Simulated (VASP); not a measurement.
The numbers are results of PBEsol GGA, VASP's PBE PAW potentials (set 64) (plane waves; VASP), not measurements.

The input files of a VASP run:

File KPOINTS:
```
k-points along high-symmetry lines
15
Line-mode
Reciprocal
  0.000000   0.000000   0.000000 ! GAMMA
  0.000000   0.500000   0.000000 ! X

  0.000000   0.500000   0.000000 ! X
  0.500000   0.500000   0.000000 ! M

  0.500000   0.500000   0.000000 ! M
  0.000000   0.000000   0.000000 ! GAMMA

  0.000000   0.000000   0.000000 ! GAMMA
  0.500000   0.500000   0.500000 ! R

  0.500000   0.500000   0.500000 ! R
  0.000000   0.500000   0.000000 ! X

  0.500000   0.500000   0.500000 ! R
  0.500000   0.500000   0.000000 ! M
```

### POSCAR
```
Al3Cu
1
    3.8910033461     0.0000000000    -0.0000000000
    0.0000000000     3.8910033461     0.0000000000
    0.0000000000    -0.0000000000     3.8910033461
Cu Al
1 3
Direct
  0.0000000000   0.0000000000   0.0000000000
  0.5000000000   0.5000000000   0.0000000000
  0.5000000000   0.0000000000   0.5000000000
  0.0000000000   0.5000000000   0.5000000000
```

### INCAR
```
SYSTEM = Al3Cu
PREC = Accurate
ENCUT = 400
EDIFF = 1E-7
NELM = 100
ALGO = Normal
LREAL = .FALSE.
LASPH = .TRUE.
ISMEAR = 0
SIGMA = 0.05
GGA = PS
LMAXMIX = 4
LWAVE = .FALSE.
LCHARG = .FALSE.
LORBIT = 11
ICHARG = 11
```

POTCAR, in this order: Cu Al (PBE.64 set). Program: vasp_std. Read from the step before: CHGCAR.

Output of the run:

**OSZICAR**
```
       N       E                     dE             d eps       ncg     rms          rms(c)
DAV:   1     0.682351790117E+02    0.68235E+02   -0.74102E+03  2520   0.122E+03
DAV:   2    -0.142081141177E+02   -0.82443E+02   -0.78358E+02  2592   0.231E+02
DAV:   3    -0.168030849224E+02   -0.25950E+01   -0.25353E+01  3360   0.478E+01
DAV:   4    -0.168455817131E+02   -0.42497E-01   -0.42399E-01  3170   0.523E+00
DAV:   5    -0.168473752322E+02   -0.17935E-02   -0.17933E-02  3900   0.118E+00
DAV:   6    -0.168474044192E+02   -0.29187E-04   -0.29188E-04  3312   0.994E-02
DAV:   7    -0.168474047416E+02   -0.32240E-06   -0.32259E-06  3858   0.132E-02
DAV:   8    -0.168474047434E+02   -0.17126E-08   -0.20883E-08  2522   0.110E-03
   1 F= -.16847405E+02 E0= -.16846469E+02  d E =-.187188E-02
```

File OUTCAR:
```
 val. band max:        8.3062307284   @ k =   0.0357   0.5000   0.0357

 cond. band min:       8.3288921842   @ k =   0.2500   0.2500   0.0000



 k-point     1 :       0.0000    0.0000    0.0000
  band No.  band energies     occupation
      1      -2.8612      2.00000
      2       4.0662      2.00000
      3       4.0662      2.00000
      4       4.7976      2.00000
      5       4.7976      2.00000
      6       4.7976      2.00000
      7       5.9989      2.00000
      8       5.9989      2.00000
      9       5.9989      2.00000
     10       7.8286      2.00000
     11       8.9404      0.00000
     12       8.9404      0.00000
     13      14.9230      0.00000
     14      14.9231      0.00000

 k-point     2 :       0.0000    0.0357    0.0000
  band No.  band energies     occupation
      1      -2.8487      2.00000
      2       4.0459      2.00000
      3       4.0690      2.00000
      4       4.7888      2.00000
      5       4.7888      2.00000
      6       4.7980      2.00000
      7       5.8767      2.00000
      8       6.0191      2.00000
      9       6.0191      2.00000
     10       7.9115      2.00000
     11       8.9476      0.00000
     12       9.0312      0.00000
     13      14.6674      0.00000
     14      14.7152      0.00000

 k-point     3 :       0.0000    0.0714    0.0000
  band No.  band energies     occupation
      1      -2.8111      2.00000
      2       3.9755      2.00000
      3       4.0775      2.00000
      4       4.7641      2.00000
      5       4.7641      2.00000
      6       4.7993      2.00000
      7       5.6011      2.00000
      8       6.0780      2.00000
      9       6.0780      2.00000
     10       8.0667      2.00000
     11       8.9692      0.00000
     12       9.3149      0.00000
     13      14.1722      0.00000
     14      14.1724      0.00000

 k-point     4 :       0.0000    0.1071    0.0000
  band No.  band energies     occupation
      1      -2.7485      2.00000
...
```

The density is held fixed in this step, so its total energy and stress have no physical meaning. The crystal is a metal: the printed band maximum and minimum are only the highest filled and lowest empty states among the k-points of the path, not the edges of a gap. The occupations also come from these k-points alone, not from a full mesh.

The structure was generated: Al3Cu was put into an ordered model structure (Pm-3m), which need not be its known phase. It was relaxed first.
